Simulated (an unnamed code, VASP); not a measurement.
# Cross-check of Te2Mo between VASP and the unnamed code, part 2 of 3

Aim: how closely do two programs agree when they are given the same cell, functional and k mesh? The cell is taken from a series of runs on this material, whose earlier steps may have relaxed, scaled, displaced or heated it; both programs get it as it stands.

VASP 6.6.1 and the unnamed code.

So far: The starting structure; the unnamed code: zone-centre phonons, PBEsol, pair 1.

**3. VASP: zone-centre phonons, PBEsol, pair 1**

Level of this step: PBEsol, no spin polarisation; plane waves and PAW (Mo_sv, Te) (VASP).

The same cell, functional and mesh now go to VASP, with its own data sets.

Lines of VASP's logs that name or quote its potential files are left out.

INCAR reads:

```
SYSTEM = Te2Mo
PREC = Accurate
ENCUT = 500
EDIFF = 1E-08
NELM = 120
ISMEAR = 0
SIGMA = 0.01
LREAL = .FALSE.
ALGO = Normal
GGA = PS
NBANDS = 19
LASPH = .TRUE.
LORBIT = 11
LWAVE = .FALSE.
LCHARG = .FALSE.
ISIF = 2
IBRION = 8
GGA_COMPAT = .FALSE.
EFERMI = MIDGAP
NELMDL = -8
KPAR = 2
```

POSCAR reads:

```
Te2Mo
1.0
    3.4909760873      0.0000000000      0.0000000000
   -1.7454880436      3.0837394552      0.0000000000
    0.0000000000      0.0000000000     31.0000000000
Mo Te
1 2
Direct
    0.3343631011      0.6687262023      0.3225806452
    0.6661517827      0.3323035655      0.3803205025
    0.6661517827      0.3323035655      0.2648407879
```

KPOINTS reads:

```
Automatic mesh
0
Gamma
9 9 1
0 0 0
```

Potentials, in the order of the species: Mo_sv and Te (PBE family, release 64).

Started as:

```
$ mpirun -np 2 vasp_std
```

Numbers of over 12 decimals in the logs are rounded to 6 here.

Output:

```text
[banner, memory and clock lines left out]
running    2 mpi-ranks, on    1 nodes
 distrk:  each k-point on    1 cores,    2 groups
 distr:  one band on    1 cores,    1 groups

 POSCAR found type information on POSCAR MoTe
 POSCAR found :  2 types and       3 ions
|                                                                             |
|               ----> ADVICE to this user running VASP <----                  |
|                                                                             |
|     You enforced a specific xc type in the INCAR file but a different       |
|     [... a line on the potential file left out ...]
|     I HOPE YOU KNOW WHAT YOU ARE DOING!                                     |
|                                                                             |

 LDA part: xc-table for (Slater+PW92), standard interpolation
 POSCAR, INCAR and KPOINTS ok, starting setup
 FFT: planning ... GRIDC
 FFT: planning ... GRID_SOFT
 FFT: planning ... GRID
 WAVECAR not read
 entering main loop
       N       E                     dE             d eps       ncg     rms          rms(c)
DAV:   1     0.130296631712E+03    0.13030E+03   -0.11894E+04  1350   0.962E+02
DAV:   2    -0.925867969441E+01   -0.13956E+03   -0.13736E+03  1353   0.190E+02
DAV:   3    -0.201509286375E+02   -0.10892E+02   -0.10825E+02  1347   0.469E+01
DAV:   4    -0.203706334538E+02   -0.21970E+00   -0.21923E+00  1374   0.688E+00
DAV:   5    -0.203729483103E+02   -0.23149E-02   -0.23146E-02  1311   0.788E-01
DAV:   6    -0.203730069404E+02   -0.58630E-04   -0.58630E-04  1397   0.100E-01
DAV:   7    -0.203730077268E+02   -0.78639E-06   -0.78614E-06  1334   0.120E-02
DAV:   8    -0.203730077470E+02   -0.20267E-07   -0.19947E-07  1402   0.147E-03    0.161E+01
DAV:   9    -0.199052996079E+02    0.46771E+00   -0.48115E+00   981   0.127E+01    0.627E+00
DAV:  10    -0.198796669325E+02    0.25633E-01   -0.48003E+00   995   0.105E+01    0.469E+00
DAV:  11    -0.196065160106E+02    0.27315E+00   -0.13080E+00   992   0.597E+00    0.147E+00
DAV:  12    -0.196088702873E+02   -0.23543E-02   -0.10933E-01  1201   0.178E+00    0.897E-01
DAV:  13    -0.196020503607E+02    0.68199E-02   -0.32903E-02  1056   0.105E+00    0.222E-01
DAV:  14    -0.196019921273E+02    0.58233E-04   -0.11962E-03  1197   0.211E-01    0.942E-02
[...]
DAV:  24    -0.196028442635E+02   -0.27390E-05   -0.47834E-08  1015   0.795E-04    0.363E-04
DAV:  25    -0.196028456676E+02   -0.14041E-05   -0.12406E-08   950   0.308E-04    0.186E-04
DAV:  26    -0.196028466464E+02   -0.97882E-06   -0.82421E-09   840   0.232E-04    0.194E-04
DAV:  27    -0.196028468727E+02   -0.22629E-06    0.20878E-09   902   0.119E-04    0.184E-04
DAV:  28    -0.196028470156E+02   -0.14284E-06    0.17072E-09   735   0.172E-04    0.733E-05
DAV:  29    -0.196028470262E+02   -0.10675E-07    0.30532E-09   662   0.356E-05    0.562E-05
DAV:  30    -0.196028470390E+02   -0.12727E-07    0.30506E-09   614   0.251E-05    0.114E-05
DAV:  31    -0.196028470406E+02   -0.16148E-08    0.31282E-09   592   0.123E-05
   1 F= -.19602847E+02 E0= -.19602847E+02  d E =0.000000E+00
 Linear response reoptimize wavefunctions to high precision
DAV:   1    -0.196028470418E+02   -0.12333E-08    0.31157E-09   616   0.889E-06
DAV:   2    -0.196028470418E+02   -0.29104E-10    0.31014E-09   607   0.311E-06
DAV:   3    -0.196028470418E+02    0.72760E-10    0.31067E-09   598   0.153E-06
 Linear response DOF=           6
 Linear response progress:
  Degree of freedom:   1/  6
       N       E                     dE             d eps       ncg     rms          rms(c)
RMM:   1    -0.778961215641E+00   -0.77896E+00    0.42507E+00  1673   0.208E+01
RMM:   2    -0.577805951744E+00    0.20116E+00   -0.30722E-01  2351   0.366E+00    0.131E-01
RMM:   3    -0.578082016113E+00   -0.27606E-03   -0.66528E-03  2964   0.521E-01    0.670E-02
RMM:   4    -0.577393007573E+00    0.68901E-03   -0.52114E-04  3368   0.140E-01    0.273E-02
RMM:   5    -0.577213387702E+00    0.17962E-03   -0.74589E-05  3444   0.435E-02    0.488E-03
RMM:   6    -0.577257627577E+00   -0.44240E-04   -0.16227E-05  3349   0.151E-02    0.212E-03
RMM:   7    -0.577268415333E+00   -0.10788E-04   -0.20878E-05  3457   0.632E-03    0.129E-03
RMM:   8    -0.577278119479E+00   -0.97041E-05   -0.12917E-05  3399   0.309E-03    0.863E-04
RMM:   9    -0.577284887855E+00   -0.67684E-05   -0.59396E-06  3326   0.165E-03    0.946E-05
RMM:  10    -0.577285383608E+00   -0.49575E-06   -0.42062E-06  3693   0.827E-04    0.424E-05
RMM:  11    -0.577285510263E+00   -0.12665E-06   -0.18281E-06  3676   0.446E-04    0.217E-05
RMM:  12    -0.577285769102E+00   -0.25884E-06   -0.11870E-06  3569   0.268E-04    0.153E-05
RMM:  13    -0.577286074053E+00   -0.30495E-06   -0.61657E-07  3492   0.173E-04    0.814E-06
RMM:  14    -0.577286312232E+00   -0.23818E-06   -0.35846E-07  3500   0.121E-04    0.347E-06
RMM:  15    -0.577286214499E+00    0.97734E-07   -0.18264E-07  3215   0.822E-05    0.446E-06
RMM:  16    -0.577286251066E+00   -0.36568E-07   -0.15195E-07  3441   0.606E-05    0.410E-06
RMM:  17    -0.577286282813E+00   -0.31746E-07   -0.87567E-08  3462   0.498E-05    0.338E-06
RMM:  18    -0.577286350104E+00   -0.67291E-07   -0.46830E-08  3380   0.457E-05    0.339E-07
RMM:  19    -0.577286354149E+00   -0.40450E-08   -0.38693E-08  3353   0.386E-05    0.322E-07
[...]
RMM:   3    -0.720712355340E+00    0.39775E-03   -0.45415E-03  1642   0.460E-01    0.793E-02
RMM:   4    -0.719859238472E+00    0.85312E-03   -0.35379E-04  1882   0.119E-01    0.498E-02
RMM:   5    -0.719437455888E+00    0.42178E-03   -0.69373E-06  1919   0.376E-02    0.157E-02
RMM:   6    -0.719433598371E+00    0.38575E-05    0.12837E-06  1841   0.125E-02    0.409E-03
RMM:   7    -0.719447292017E+00   -0.13694E-04    0.28622E-06  1762   0.453E-03    0.249E-03
RMM:   8    -0.719445247480E+00    0.20445E-05    0.26578E-06  1990   0.143E-03    0.146E-03
RMM:   9    -0.719440390220E+00    0.48573E-05    0.11071E-06  1767   0.118E-03    0.595E-04
RMM:  10    -0.719440123988E+00    0.26623E-06   -0.18366E-07  1821   0.683E-04    0.137E-04
RMM:  11    -0.719440840147E+00   -0.71616E-06    0.18103E-07  1838   0.308E-04    0.760E-05
RMM:  12    -0.719441113858E+00   -0.27371E-06    0.57989E-07  1720   0.266E-04    0.418E-05
RMM:  13    -0.719441069039E+00    0.44819E-07   -0.34985E-07  1791   0.190E-04    0.215E-05
RMM:  14    -0.719441007526E+00    0.61513E-07    0.16162E-07  1948   0.102E-04    0.127E-05
RMM:  15    -0.719441048705E+00   -0.41179E-07    0.76080E-08  1828   0.874E-05    0.662E-06
RMM:  16    -0.719441035476E+00    0.13229E-07   -0.10134E-07  1923   0.529E-05    0.433E-06
RMM:  17    -0.719441037918E+00   -0.24420E-08   -0.14171E-07  1795   0.544E-05    0.267E-06
RMM:  18    -0.719441050760E+00   -0.12843E-07   -0.25175E-09  1806   0.468E-05    0.145E-06
RMM:  19    -0.719441050652E+00    0.10865E-09   -0.34559E-08  1761   0.465E-05    0.675E-07
 first order change of Fermi-energy  -0.53904E-04
 force on displaced ion       1 direction 3 :   0.000   0.001 -22.267
 Linear response progress:
  Degree of freedom:   4/  6
       N       E                     dE             d eps       ncg     rms          rms(c)
RMM:   1    -0.404116064153E-01   -0.40412E-01   -0.77963E-03  3851   0.947E-01
RMM:   2    -0.370185518651E-01    0.33931E-02   -0.41062E-03  2649   0.305E-01    0.754E-02
RMM:   3    -0.370656328218E-01   -0.47081E-04   -0.26690E-04  2678   0.768E-02    0.431E-02
RMM:   4    -0.370668611568E-01   -0.12283E-05   -0.18063E-05  2733   0.236E-02    0.262E-02
RMM:   5    -0.370724578257E-01   -0.55967E-05   -0.61733E-06  2597   0.161E-02    0.296E-03
RMM:   6    -0.370652616023E-01    0.71962E-05   -0.42928E-07  2830   0.408E-03    0.825E-04
RMM:   7    -0.370630347737E-01    0.22268E-05    0.12113E-07  2880   0.115E-03    0.660E-04
RMM:   8    -0.370626892996E-01    0.34547E-06   -0.12149E-08  2707   0.341E-04    0.435E-04
RMM:   9    -0.370623636277E-01    0.32567E-06    0.24010E-08  2650   0.209E-04    0.440E-05
RMM:  10    -0.370623952275E-01   -0.31600E-07    0.21274E-08  3006   0.704E-05    0.255E-05
RMM:  11    -0.370623874145E-01    0.78130E-08    0.16779E-08  2865   0.294E-05    0.791E-06
 first order change of Fermi-energy  -0.18195E-03
 force on displaced ion       2 direction 1 :  -6.896  -0.002   0.000
 Linear response progress:
  Degree of freedom:   5/  6
       N       E                     dE             d eps       ncg     rms          rms(c)
RMM:   1    -0.410092350577E-01   -0.41009E-01   -0.62161E-03  2333   0.953E-01
RMM:   2    -0.376037601954E-01    0.34055E-02   -0.42315E-03  1622   0.307E-01    0.757E-02
RMM:   3    -0.376484979147E-01   -0.44738E-04   -0.26282E-04  1611   0.781E-02    0.438E-02
RMM:   4    -0.376507918700E-01   -0.22940E-05   -0.11907E-05  1668   0.241E-02    0.268E-02
RMM:   5    -0.376591725446E-01   -0.83807E-05   -0.72283E-06  1574   0.172E-02    0.581E-03
RMM:   6    -0.376562101195E-01    0.29624E-05    0.16616E-06  1529   0.660E-03    0.213E-03
RMM:   7    -0.376500836732E-01    0.61264E-05   -0.36776E-07  1711   0.259E-03    0.553E-04
RMM:   8    -0.376490984821E-01    0.98519E-06   -0.51873E-08  1750   0.513E-04    0.505E-04
RMM:   9    -0.376487809324E-01    0.31755E-06   -0.17895E-09  1652   0.214E-04    0.525E-05
RMM:  10    -0.376486715187E-01    0.10941E-06   -0.28303E-09  1822   0.714E-05    0.161E-05
RMM:  11    -0.376486401415E-01    0.31377E-07    0.33826E-09  1714   0.274E-05    0.512E-06
RMM:  12    -0.376486340748E-01    0.60666E-08   -0.12415E-08  1729   0.174E-05    0.279E-06
 first order change of Fermi-energy  -0.11192E-01
 force on displaced ion       2 direction 2 :  -0.000  -6.803   0.195
 Linear response progress:
  Degree of freedom:   6/  6
       N       E                     dE             d eps       ncg     rms          rms(c)
RMM:   1    -0.904937732821E-01   -0.90494E-01    0.21102E-02  2322   0.109E+00
RMM:   2    -0.859295824996E-01    0.45642E-02   -0.59090E-03  1637   0.342E-01    0.188E-01
RMM:   3    -0.858191787323E-01    0.11040E-03   -0.10082E-03  1511   0.172E-01    0.179E-01
RMM:   4    -0.857570298319E-01    0.62149E-04   -0.14800E-04  1480   0.717E-02    0.121E-01
RMM:   5    -0.858041695939E-01   -0.47140E-04   -0.94932E-05  1467   0.595E-02    0.106E-01
RMM:   6    -0.857731324263E-01    0.31037E-04   -0.99599E-05  1483   0.610E-02    0.976E-03
RMM:   7    -0.857768032668E-01   -0.36708E-05   -0.82075E-06  1715   0.157E-02    0.912E-03
RMM:   8    -0.857754517350E-01    0.13515E-05   -0.75385E-07  1672   0.397E-03    0.149E-02
RMM:   9    -0.857812242002E-01   -0.57725E-05   -0.12203E-06  1546   0.602E-03    0.489E-03
RMM:  10    -0.857819518639E-01   -0.72766E-06   -0.97169E-08  1617   0.134E-03    0.370E-03
RMM:  11    -0.857833937266E-01   -0.14419E-05   -0.39565E-08  1640   0.451E-04    0.267E-03
RMM:  12    -0.857884979135E-01   -0.51042E-05   -0.78811E-08  1610   0.793E-04    0.975E-04
RMM:  13    -0.857889883624E-01   -0.49045E-06   -0.23867E-07  1681   0.289E-04    0.508E-04
RMM:  14    -0.857903109945E-01   -0.13226E-05   -0.29502E-07  1840   0.401E-04    0.393E-04
RMM:  15    -0.857905066976E-01   -0.19570E-06    0.26881E-09  1716   0.929E-05    0.384E-04
RMM:  16    -0.857908099199E-01   -0.30322E-06   -0.55796E-08  1791   0.228E-04    0.885E-05
RMM:  17    -0.857908433568E-01   -0.33437E-07   -0.21077E-07  1854   0.923E-05    0.499E-05
RMM:  18    -0.857908342158E-01    0.91409E-08   -0.14096E-07  1757   0.726E-05    0.454E-05
RMM:  19    -0.857908422802E-01   -0.80644E-08   -0.13248E-07  1769   0.407E-05    0.455E-05
RMM:  20    -0.857908677390E-01   -0.25459E-07   -0.95856E-08  1804   0.420E-05    0.168E-05
RMM:  21    -0.857908684689E-01   -0.72986E-09   -0.61093E-08  1770   0.285E-05    0.652E-06
 first order change of Fermi-energy   0.12599E+01
 force on displaced ion       2 direction 3 :   0.000   0.198 -12.660
 Linear response finished
```

OUTCAR, selected parts (step 3):

```text
ion  position               nearest neighbor table
   1  0.334  0.669  0.323-   2 2.71   3 2.71   2 2.71   3 2.71   2 2.72   3 2.72
   2  0.666  0.332  0.380-   1 2.71   1 2.71   1 2.72   3 3.58
   3  0.666  0.332  0.265-   1 2.71   1 2.71   1 2.72   2 3.58

  LATTYP: Found a base centered orthorhombic cell.
 ALAT       =     3.4909760873
 B/A-ratio  =     1.7666918238
 C/A-ratio  =     8.8800379105

 Subroutine GETGRP returns: Found  4 space group operations
 (whereof  2 operations were pure point group operations)

The static configuration has the point symmetry C_1h.
 The point group associated with its full space group is C_2v.

 Found     25 irreducible k-points:

   k-points           NKPTS =     25   k-points in BZ     NKDIM =     25   number of bands    NBANDS=     19

   dimension x,y,z NGX =    28 NGY =   28 NGZ =  240
   dimension x,y,z NGXF=    56 NGYF=   56 NGZF=  480

   ENCUT  =  500.0 eV  36.75 Ry    6.06 a.u.   6.36  6.46 56.52*2*pi/ulx,y,z

   NELECT =      26.0000    total number of electrons

 k-points in reciprocal lattice and weights: Automatic mesh
   0.00000000  0.00000000  0.00000000       0.012
   0.11111111  0.00000000  0.00000000       0.049
   0.22222222  0.00000000  0.00000000       0.049
   0.33333333  0.00000000  0.00000000       0.049
   0.44444444  0.00000000  0.00000000       0.049
   0.00000000  0.11111111  0.00000000       0.025
   0.11111111  0.11111111  0.00000000       0.049
   0.22222222  0.11111111  0.00000000       0.049
   0.33333333  0.11111111  0.00000000       0.049
[...]
0.00000000  0.44444444  0.00000000       0.025
   0.11111111  0.44444444  0.00000000       0.025

 average (electrostatic) potential at core
       1 -83.2220       2 -95.9201       3 -95.9201

  Total       -0.2009093     -1.1005690      0.1016182     -0.0000000      0.0000000      0.0000000
  in kB       -0.9645490     -5.2837421      0.4878609     -0.0000000      0.0000000      0.0000000
  external PRESSURE =      -1.9201434 kB  Pullay stress =       0.0000000 kB

  energy-cutoff  :      500.00
  volume of cell :      333.72
      direct lattice vectors                 reciprocal lattice vectors
     3.490976087  0.000000000  0.000000000     0.286452836  0.162140806  0.000000000
    -1.745488044  3.083739455  0.000000000     0.000000000  0.324281612  0.000000000
     0.000000000  0.000000000 31.000000000     0.000000000  0.000000000  0.032258065

 POSITION                                       TOTAL-FORCE (eV/Angst)
 -----------------------------------------------------------------------------------
     -0.00000      2.06218     10.00000         0.000000      0.000737      0.000000
      1.74549      1.02474     11.78994        -0.000000     -0.000368      0.030718
      1.74549      1.02474      8.21006        -0.000000     -0.000368     -0.030718
 -----------------------------------------------------------------------------------
    total drift:                                0.000001     -0.000050      0.000014

 Eigenvectors and eigenvalues of the dynamical matrix
 ----------------------------------------------------

   1 f  =    8.835548 THz    55.515387 2PiTHz  294.722165 cm-1    36.540875 meV
             X         Y         Z           dx          dy          dz
     -0.000000  2.062177 10.000000    -0.000000    0.000000    0.852392
      1.745488  1.024738 11.789936     0.000000    0.008550   -0.369650
      1.745488  1.024738  8.210064    -0.000000   -0.008550   -0.369650

   2 f  =    7.132674 THz    44.815911 2PiTHz  237.920389 cm-1    29.498355 meV
             X         Y         Z           dx          dy          dz
     -0.000000  2.062177 10.000000    -0.852512   -0.000000   -0.000000
      1.745488  1.024738 11.789936     0.369610    0.000000   -0.000000
      1.745488  1.024738  8.210064     0.369610    0.000000    0.000000

   3 f  =    7.073345 THz    44.443135 2PiTHz  235.941380 cm-1    29.252990 meV
             X         Y         Z           dx          dy          dz
     -0.000000  2.062177 10.000000    -0.000000    0.852363    0.000000
      1.745488  1.024738 11.789936     0.000000   -0.369232    0.020154
      1.745488  1.024738  8.210064     0.000000   -0.369232   -0.020154

   4 f  =    5.209971 THz    32.735213 2PiTHz  173.785923 cm-1    21.546699 meV
             X         Y         Z           dx          dy          dz
     -0.000000  2.062177 10.000000     0.000000   -0.024200    0.000000
      1.745488  1.024738 11.789936    -0.000000    0.010648    0.706819
      1.745488  1.024738  8.210064    -0.000000    0.010648   -0.706819

   5 f  =    3.538079 THz    22.230405 2PiTHz  118.017605 cm-1    14.632312 meV
             X         Y         Z           dx          dy          dz
     -0.000000  2.062177 10.000000     0.000000    0.000000   -0.000000
      1.745488  1.024738 11.789936     0.707107    0.000000    0.000000
      1.745488  1.024738  8.210064    -0.707107   -0.000000    0.000000

   6 f  =    3.521712 THz    22.127572 2PiTHz  117.471681 cm-1    14.564626 meV
             X         Y         Z           dx          dy          dz
     -0.000000  2.062177 10.000000    -0.000000    0.000000    0.010324
      1.745488  1.024738 11.789936     0.000000   -0.707055   -0.004450
      1.745488  1.024738  8.210064    -0.000000    0.707055   -0.004450

   7 f/i=    0.000013 THz     0.000080 2PiTHz    0.000422 cm-1     0.000052 meV
             X         Y         Z           dx          dy          dz
     -0.000000  2.062177 10.000000     0.522707   -0.000000    0.000000
      1.745488  1.024738 11.789936     0.602817   -0.000000    0.000000
      1.745488  1.024738  8.210064     0.602817   -0.000000    0.000000

   8 f/i=    0.000970 THz     0.006097 2PiTHz    0.032367 cm-1     0.004013 meV
             X         Y         Z           dx          dy          dz
     -0.000000  2.062177 10.000000    -0.000000   -0.000000    0.522801
      1.745488  1.024738 11.789936    -0.000000    0.000023    0.602776
      1.745488  1.024738  8.210064    -0.000000   -0.000023    0.602776

   9 f/i=    0.002854 THz     0.017930 2PiTHz    0.095188 cm-1     0.011802 meV
             X         Y         Z           dx          dy          dz
     -0.000000  2.062177 10.000000     0.000000    0.522390    0.000000
      1.745488  1.024738 11.789936     0.000000    0.602954   -0.000141
      1.745488  1.024738  8.210064     0.000000    0.602954    0.000141

 ELASTIC MODULI CONTR FROM IONIC RELAXATION (kBar)
 Direction    XX          YY          ZZ          XY          YZ          ZX
 --------------------------------------------------------------------------------
 XX         -71.6557    -46.6575   -158.6678     -0.0000     -0.0000      0.0000
 YY         -46.6575    -74.9248   -164.3029     -0.0000     -0.0000      0.0000
 ZZ        -158.6678   -164.3029   -434.8433     -0.0000     -0.0000      0.0000
 XY          -0.0000     -0.0000     -0.0000    -14.4939      0.0000     -0.0000
 YZ          -0.0000     -0.0000     -0.0000      0.0000   -214.3111     -0.0000
 ZX           0.0000      0.0000      0.0000     -0.0000     -0.0000   -163.6456
 --------------------------------------------------------------------------------
```

This run has no spin polarisation, so a moment on Mo, if there is one, isn't seen.

**4. Differences**

Known differences besides the potentials themselves: fixed occupations in the unnamed code, narrow Gaussian smearing in VASP; the unnamed code cuts the interaction across the vacuum, VASP repeats the sheet without a dipole correction; the data sets hold 46 valence electrons in the unnamed code (on its PAW soft_1 files) and 26 in VASP; the cutoff is 420 eV in the unnamed code and 500 eV in VASP; the unnamed code makes its cores anew for this functional, VASP keeps those of its PBE data sets. Total energies have different zeros and are not compared.

Both answers:

| quantity | unnamed code | VASP | difference |
| --- | --- | --- | --- |
| optical mode 1 (cm⁻¹) | 117.4 | 117.5 | -0.03 % |
| optical mode 2 (cm⁻¹) | 117.9 | 118.0 | -0.07 % |
| optical mode 3 (cm⁻¹) | 173.1 | 173.8 | -0.41 % |
| optical mode 4 (cm⁻¹) | 235.7 | 235.9 | -0.09 % |
| optical mode 5 (cm⁻¹) | 237.9 | 237.9 | -0.03 % |
| optical mode 6 (cm⁻¹) | 293.8 | 294.7 | -0.32 % |

Modes are paired by rising frequency, not by their patterns, so a pair may set unlike modes beside each other; they are those without the splitting of longitudinal modes. Where the cell holds vacuum, a pressure given here is an average over it and none of the material.

(Continued in part 3 of 3.)

[Lines on the potential files, build, host, timing and source positions are cut from VASP's logs without a mark.]

[Logs are printed without paths, hosts, clocks, repeated set-up lines and the standing remarks that a program may print on its own settings, such as how far it seeks lower states.]

[Hosts, paths, dates, database ids (printed as entryN), source tags and the programs' standing remarks are cut or masked in the printed files.]

[VASP runs that did not converge can be left out without a line of their own.]
